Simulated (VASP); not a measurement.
# Zn12O (a cell with a defect) in VASP: further runs, part 2 of 2

VASP 6.6.1. Earlier steps stand in the parts before.

### Step 3. Single point, PBEsol

The input, INCAR:

```
SYSTEM = Zn12O
PREC = Accurate
ENCUT = 520
EDIFF = 1E-7
ISMEAR = -1
SIGMA = 0.15
LREAL = .FALSE.
LASPH = .TRUE.
NELM = 60
ALGO = Normal
ISIF = 2
LWAVE = .FALSE.
LCHARG = .FALSE.
GGA = PS
NBANDS = 87
```

The input, KPOINTS:

```
regular mesh
0
G
  2 2 2
  0 0 0
```

The input, POSCAR:

```
Zn12O
1.0
    5.3200000000      0.0000000000      0.0000000000
   -3.9900000000      6.9108830000      0.0000000000
    0.0000000000      0.0000000000      4.9369600000
Zn O
12 1
Direct
    0.0041073921      0.0330203825     -0.1276696591
    0.1780131111      0.2328645992      0.4469147005
   -0.0373250682      0.3100327411      0.0524209230
    0.2567075615      0.5483669742      0.6217388838
   -0.0648435754      0.6141183406     -0.0356292131
    0.0497256898      0.8293585639      0.5269437062
    0.4595353799      0.0212852685     -0.0816291807
    0.7064253955      0.2170634346      0.4950819938
    0.4711910201      0.3510115856      0.0671870949
    0.6809226590      0.5123079062      0.5372536946
    0.6137440127      0.7279243477      0.0458986907
    0.6612692940      0.8907400111      0.4797284159
    0.3276830806      0.8406451100      0.2259892728
```

Potentials or basis: VASP PAW PBE potentials, release 64 (Zn, O).

Started as:

```sh
$ cat potpaw_PBE.64/Zn/POTCAR potpaw_PBE.64/O/POTCAR > POTCAR
$ mpirun -np 1 vasp_std > vasp.out
```

OUTCAR:

```text
SYSTEM = Zn12O
   PREC = Accurate
   ENCUT = 520
   EDIFF = 1E-7
   ISMEAR = -1
   LREAL = .FALSE.
   LASPH = .TRUE.
   NELM = 60
   ISIF = 2
   GGA = PS

 ion  position               nearest neighbor table
   1  0.004  0.033  0.872-  11 2.43   6 2.45   7 2.48   3 2.49  12 2.51   2 2.52   9 2.69   7 2.86

   2  0.178  0.233  0.447-   9 2.32   8 2.46   3 2.49   4 2.49   1 2.52  10 2.52  12 2.74   8 2.89
                             6 2.97
[... 950 lines left out ...]
 -----------------------------------------------------------------------------
  energy-cutoff  :      520.00
  volume of cell :      181.51
      direct lattice vectors                 reciprocal lattice vectors
     5.320000000  0.000000000  0.000000000     0.187969925  0.108524482  0.000000000
    -3.990000000  6.910883000  0.000000000     0.000000000  0.144699310  0.000000000
     0.000000000  0.000000000  4.936960000     0.000000000  0.000000000  0.202553798

 POSITION                                       TOTAL-FORCE (eV/Angst)
 -----------------------------------------------------------------------------------
     -0.10990      0.22820      4.30666        -0.153116      0.639969      0.298524
      0.01790      1.60930      2.20640         0.141208     -0.756501      0.887924
      3.88440      2.14260      0.25880        -0.343559      0.480039     -0.610622
     -0.82230      3.78970      3.06950        -0.829748     -0.219060      0.599506
      2.52470      4.24410      4.76106         1.757792      0.621153      0.298501
     -3.04460      5.73160      2.60150         1.580884      0.927836     -0.618035
      2.35980      0.14710      4.53396         0.328847      0.154727     -0.105867
      2.89210      1.50010      2.44420        -0.495677      0.207670      0.499607
      1.10620      2.42580      0.33170         0.370141     -0.298790     -1.157562
      1.57840      3.54050      2.65240        -0.334585     -0.758506     -0.325026
      0.36070      5.03060      0.22660        -1.096843     -0.693958     -0.185641
     -0.03610      6.15580      2.36840        -0.792998      0.130534      0.370794
     -1.61090      5.80960      1.11570        -0.132347     -0.435113      0.047897
 -----------------------------------------------------------------------------------
    total drift:                                0.000140     -0.000188      0.001101

  FREE ENERGIE OF THE ION-ELECTRON SYSTEM (eV)
  ---------------------------------------------------
  free  energy   TOTEN  =       -24.1425810884 eV

  energy  without entropy=      -23.9294393974  energy(sigma->0) =      -24.03601024
```

OSZICAR:

```text
N       E                     dE             d eps       ncg     rms          rms(c)
DAV:   1     0.137876896941E+04    0.13788E+04   -0.68524E+04  1392   0.275E+03
DAV:   2     0.165213313043E+03   -0.12136E+04   -0.11813E+04  1392   0.616E+02
DAV:   3    -0.143585292830E+02   -0.17957E+03   -0.17391E+03  1427   0.202E+02
DAV:   4    -0.277978847995E+02   -0.13439E+02   -0.13231E+02  1537   0.536E+01
[... 10 lines left out ...]
DAV:  15    -0.241425829129E+02    0.57100E-04   -0.43788E-04  1641   0.257E-01    0.230E-02
DAV:  16    -0.241425817436E+02    0.11693E-05   -0.64262E-05  1589   0.116E-01    0.108E-02
DAV:  17    -0.241425812761E+02    0.46753E-06   -0.91572E-06  1648   0.326E-02    0.620E-03
DAV:  18    -0.241425811833E+02    0.92776E-07   -0.24388E-06  1590   0.172E-02    0.430E-03
DAV:  19    -0.241425810884E+02    0.94911E-07   -0.49293E-07  1193   0.888E-03
   1 F= -.24142581E+02 E0= -.24036010E+02  d E =-.213142E+00
```

stdout:

```text
POSCAR found type information on POSCAR ZnO
 POSCAR found :  2 types and      13 ions
 scaLAPACK will be used
 -----------------------------------------------------------------------------
|                                                                             |
|                                                                             |
|     You enforced a specific xc type in the INCAR file but a different       |
|     I HOPE YOU KNOW WHAT YOU ARE DOING!                                     |
|                                                                             |
 -----------------------------------------------------------------------------

 LDA part: xc-table for (Slater+PW92), standard interpolation
 POSCAR, INCAR and KPOINTS ok, starting setup
 FFT: planning ... GRIDC
 FFT: planning ... GRID_SOFT
 FFT: planning ... GRID
 WAVECAR not read
 entering main loop
```

Wall time 3.2 min (1 thread of Intel Xeon Platinum 8259CL at 2.50GHz (Skylake/Cascade Lake), shared host); peak memory 0.33 GiB.

Results:

| Item | Value |
| --- | --- |
| Free energy | -24.1426 eV |
| Pressure | 7.2 GPa |
| Largest force | 1.934 eV/Å |
| Band gap on the k mesh | zero (bands 75 and 76 overlap by 1.51 eV) |

Forces on the atoms (eV/Å):
```
Zn  -0.153  0.640  0.299
Zn   0.141 -0.757  0.888
Zn  -0.344  0.480 -0.611
Zn  -0.830 -0.219  0.600
Zn   1.758  0.621  0.299
Zn   1.581  0.928 -0.618
Zn   0.329  0.155 -0.106
Zn  -0.496  0.208  0.500
Zn   0.370 -0.299 -1.158
Zn  -0.335 -0.759 -0.325
Zn  -1.097 -0.694 -0.186
Zn  -0.793  0.131  0.371
O   -0.132 -0.435  0.048
```

Stress tensor (GPa, compression positive):
```
 7.66  1.29 -1.88
 1.29  4.82 -0.13
-1.88 -0.13  9.22
```

Levels at points of the mesh, in eV from the Fermi level:
```csv
k point,band 72,band 73,band 74,band 75,band 76,band 77,band 78,band 79
"(0.00, 0.00, 0.00)",-1.51,-1.10,-0.46,0.11,0.58,0.82,1.23,1.30
"(0.50, 0.00, 0.00)",-1.48,-1.05,-0.73,-0.53,0.10,0.59,1.52,1.77
"(0.00, 0.50, 0.00)",-2.05,-1.51,-0.89,-0.45,-0.16,0.91,1.37,2.36
"(0.50, 0.50, 0.00)",-1.20,-0.99,-0.56,0.25,0.69,1.15,1.95,2.19
"(0.00, 0.00, 0.50)",-2.10,-1.82,-1.00,-0.64,-0.11,1.52,2.15,2.20
"(0.50, 0.00, 0.50)",-2.27,-0.71,-0.40,0.69,1.07,1.47,2.17,3.26
"(0.00, 0.50, 0.50)",-1.61,-1.42,-1.18,-0.95,-0.82,0.45,1.02,1.79
"(0.50, 0.50, 0.50)",-2.87,-1.68,-1.00,-0.14,0.24,4.00,4.15,4.24
```

Caveat: the k points lie up to 0.64 Å⁻¹ apart, too coarse for converged energies and pressures of a metal; the PAW data sets were made with another functional, which shifts forces and pressure a little.

### Step 4. Molecular dynamics, PBEsol

The input, INCAR:

```
SYSTEM = Zn12O
PREC = Accurate
ENCUT = 520
EDIFF = 1E-5
ISMEAR = -1
SIGMA = 0.15
LREAL = .FALSE.
LASPH = .TRUE.
NELM = 80
ALGO = Normal
ISIF = 2
LWAVE = .FALSE.
LCHARG = .FALSE.
GGA = PS
IBRION = 0
NSW = 40
POTIM = 1.0
TEBEG = 900.0
TEEND = 900.0
ISYM = 0
NELMIN = 4
RANDOM_SEED = 378964 0 0
MDALGO = 2
SMASS = 0
KPAR = 2
NCORE = 2
```

KPOINTS is that of step 3.

The input, POSCAR:

```
Zn12O
1.0
    5.3200000000      0.0000000000      0.0000000000
   -3.9900000000      6.9108830000      0.0000000000
    0.0000000000      0.0000000000      4.9369600000
Zn O
12 1
Direct
    0.0148608400      0.0246895900     -0.0631256900
    0.1650677400      0.2124647600      0.4669233800
   -0.0012289100      0.3364549300      0.0528794800
    0.1448321800      0.5210883900      0.5929010500
   -0.0192128500      0.6566140600     -0.0033464200
    0.1452424400      0.8713558600      0.5308255500
    0.5249795500      0.0318901600     -0.0686568700
    0.6676457100      0.2235524500      0.4894227000
    0.4998482600      0.3378519100      0.0047399000
    0.6504178100      0.5346532000      0.5189245900
    0.5138174600      0.6654088600     -0.0151618800
    0.6644513600      0.8761451600      0.5242620600
    0.3633898400      0.8240109700      0.2163804400
```

Potentials or basis: VASP PAW PBE potentials, release 64 (Zn, O).

Started as:

```sh
$ cat potpaw_PBE.64/Zn/POTCAR potpaw_PBE.64/O/POTCAR > POTCAR
$ mpirun -np 4 vasp_std > vasp.out
```

OUTCAR:

```text
SYSTEM = Zn12O
   PREC = Accurate
   ENCUT = 520
   EDIFF = 1E-5
   ISMEAR = -1
   LREAL = .FALSE.
   LASPH = .TRUE.
   NELM = 80
   ISIF = 2
   GGA = PS
   IBRION = 0
   NSW = 40
   POTIM = 1.0
   TEBEG = 900.0
   ISYM = 0
   NELMIN = 4

 ion  position               nearest neighbor table
   1  0.015  0.025  0.937-   9 2.56   3 2.60  12 2.61   6 2.62   7 2.64   2 2.66   7 2.69  11 2.78
                             5 2.87   2 2.92
   2  0.165  0.212  0.467-  10 2.59   4 2.59   3 2.61   8 2.63   1 2.66  12 2.69   6 2.69   8 2.69
                             9 2.76   1 2.92
   3  0.999  0.336  0.053-   7 2.55   1 2.60   4 2.61   2 2.61   5 2.62   8 2.64   9 2.67   9 2.67
                            11 2.71   4 2.96
   4  0.145  0.521  0.593-   8 2.51  11 2.58   2 2.59   3 2.61   5 2.62  10 2.66  10 2.71   6 2.81
[... 466 lines left out ...]

 E-fermi :   3.0714     XC(G=0): -11.9104

 val. band max:        3.0520481196   @ k =   0.5000   0.5000   0.0000
 cond. band min:       3.2416912299   @ k =   0.0000   0.5000   0.0000
 fundamental gap:      0.1896431103
 Fermi energy:         3.0713616368

 k-point     1 :       0.0000    0.0000    0.0000
  band No.  band energies     occupation
      1     -15.9439      2.00000
      2      -7.0921      2.00000
      3      -5.6435      2.00000
      4      -5.4717      2.00000
      5      -5.4102      2.00000
      6      -5.3119      2.00000
[... 709 lines left out ...]
     86       8.8413      0.00000
     87       9.0514      0.00000
 [bands above 87 left out]

------------------------ aborting loop because EDIFF is reached ----------------------------------------

  FORCE on cell =-STRESS in cart. coord.  units (eV):
  Direction    XX          YY          ZZ          XY          YZ          ZX
  --------------------------------------------------------------------------------------
  -------------------------------------------------------------------------------------
  Total        5.3408598      3.6027978      7.7661090     -0.7252823     -0.8610665      0.4955215
  in kB       47.1429742     31.8013598     68.5502883     -6.4019588     -7.6005057      4.3738941
  external PRESSURE =      49.1648741 kB  Pullay stress =       0.0000000 kB
[... 34 lines left out ...]
  ENERGY OF THE ELECTRON-ION-THERMOSTAT SYSTEM (eV)
  ---------------------------------------------------
% ion-electron   TOTEN  =       -24.526489  see above
  kinetic energy EKIN   =         1.618592
  kin. lattice  EKIN_LAT=         0.000000  (temperature 1043.49 K)
  nose potential ES     =        -1.394455
  nose kinetic   EPS    =         0.026422
  ---------------------------------------------------
  total energy   ETOTAL =       -24.275930 eV
```

OSZICAR:

```text
N       E                     dE             d eps       ncg     rms          rms(c)
DAV:   1     0.135653853741E+04    0.13565E+04   -0.67263E+04  1440   0.265E+03
DAV:   2     0.163872715303E+03   -0.11927E+04   -0.11544E+04  1440   0.591E+02
DAV:   3    -0.164253588699E+02   -0.18030E+03   -0.17362E+03  1464   0.197E+02
[... 244 lines left out ...]
DAV:   1    -0.245264845438E+02    0.38378E-01   -0.20175E-03   726   0.789E-01    0.135E-02
DAV:   2    -0.245264881282E+02   -0.35844E-05   -0.94807E-05  1618   0.159E-01    0.899E-03
DAV:   3    -0.245264886852E+02   -0.55704E-06   -0.19092E-05   756   0.762E-02    0.271E-03
DAV:   4    -0.245264890981E+02   -0.41287E-06   -0.51246E-06   730   0.139E-02
     40 T=  1043. E= -.24275930E+02 F= -.24526489E+02 E0= -.24414213E+02  EK= 0.16186E+01 SP= -.14E+01 SK= 0.26E-01
```

Run time: 12 min. Hardware: 4 MPI ranks of Intel Xeon Platinum 8488C (Sapphire Rapids), shared host; peak memory 0.3 GiB.

Step by step:
| step | potential energy change (eV) | largest force (eV/Å) | pressure (GPa) | volume (Å³) | temperature (K) |
| --- | --- | --- | --- | --- | --- |
| 1 | 0.0000 | 0.0486 | 1.99 | 181.51 | 900 |
| 2 | 0.0007 | 0.0612 | 2.03 | 181.51 | 900 |
| 3 | 0.0036 | 0.1174 | 1.88 | 181.51 | 898 |
| 4 | 0.0087 | 0.1772 | 2.04 | 181.51 | 894 |
| 5 | 0.0161 | 0.2385 | 1.97 | 181.51 | 890 |
| 6 | 0.0257 | 0.3032 | 2.28 | 181.51 | 884 |
| 7 | 0.0376 | 0.3676 | 2.05 | 181.51 | 877 |
| 8 | 0.0515 | 0.4332 | 2.30 | 181.51 | 870 |
| 9 | 0.0676 | 0.4997 | 2.11 | 181.51 | 861 |
| 10 | 0.0858 | 0.5685 | 2.36 | 181.51 | 853 |
| 11 | 0.1059 | 0.6380 | 2.21 | 181.51 | 844 |
| 12 | 0.1279 | 0.7084 | 2.45 | 181.51 | 835 |
| 13 | 0.1518 | 0.7803 | 2.34 | 181.51 | 826 |
| 14 | 0.1773 | 0.8531 | 2.56 | 181.51 | 818 |
| 15 | 0.2045 | 0.9272 | 2.48 | 181.51 | 811 |
| 16 | 0.2332 | 1.0017 | 2.72 | 181.51 | 804 |
| 17 | 0.2633 | 1.0769 | 2.64 | 181.51 | 799 |
| 18 | 0.2948 | 1.1531 | 2.88 | 181.51 | 795 |
| 19 | 0.3275 | 1.2301 | 2.80 | 181.51 | 792 |
| 20 | 0.3613 | 1.3072 | 3.05 | 181.51 | 791 |
| 21 | 0.3962 | 1.3853 | 2.99 | 181.51 | 791 |
| 22 | 0.4321 | 1.4640 | 3.22 | 181.51 | 793 |
| 23 | 0.4689 | 1.5426 | 3.18 | 181.51 | 798 |
| 24 | 0.5064 | 1.6203 | 3.41 | 181.51 | 804 |
| 25 | 0.5447 | 1.6980 | 3.38 | 181.51 | 812 |
| 26 | 0.5836 | 1.7751 | 3.59 | 181.51 | 822 |
| 27 | 0.6230 | 1.8516 | 3.58 | 181.51 | 833 |
| 28 | 0.6629 | 1.9260 | 3.79 | 181.51 | 847 |
| 29 | 0.7033 | 1.9999 | 3.78 | 181.51 | 862 |
| 30 | 0.7439 | 2.0721 | 3.97 | 181.51 | 879 |
| 31 | 0.7848 | 2.1412 | 3.97 | 181.51 | 897 |
| 32 | 0.8258 | 2.2067 | 4.17 | 181.51 | 916 |
| 33 | 0.8669 | 2.2695 | 4.16 | 181.51 | 935 |
| 34 | 0.9080 | 2.3283 | 4.36 | 181.51 | 954 |
| 35 | 0.9489 | 2.3820 | 4.33 | 181.51 | 973 |
| 36 | 0.9896 | 2.4302 | 4.55 | 181.51 | 991 |
| 37 | 1.0298 | 2.4738 | 4.51 | 181.51 | 1008 |
| 38 | 1.0696 | 2.5113 | 4.73 | 181.51 | 1022 |
| 39 | 1.1087 | 2.5422 | 4.67 | 181.51 | 1034 |
| 40 | 1.1471 | 2.5658 | 4.92 | 181.51 | 1043 |

Caveat: the k points lie up to 0.64 Å⁻¹ apart; the PAW data sets were made with another functional, which shifts forces and pressure a little.

### Step 5. The runs side by side

| task | cell | gap on the mesh (eV) | pressure (GPa) | largest force (eV/Å) |
| --- | --- | --- | --- | --- |
| single point | as given, atomic positions A | none | 6.5 | 1.15 |
| single point | as given, atomic positions B | none | 7.2 | 1.93 |
| molecular dynamics | as given, atomic positions C | - | - | - |

Alike in all rows: level PBEsol; potentials or basis VASP PAW PBE potentials, release 64 (Zn, O); no spin polarisation; k mesh 2 × 2 × 2; cutoff (eV) 520; smearing fermi-dirac 0.15 eV.

Caveats: all runs use coarse meshes; the PAW data sets were made with another functional, which shifts forces and pressure a little.

Absolute energies hang on the potentials; compare differences alone.
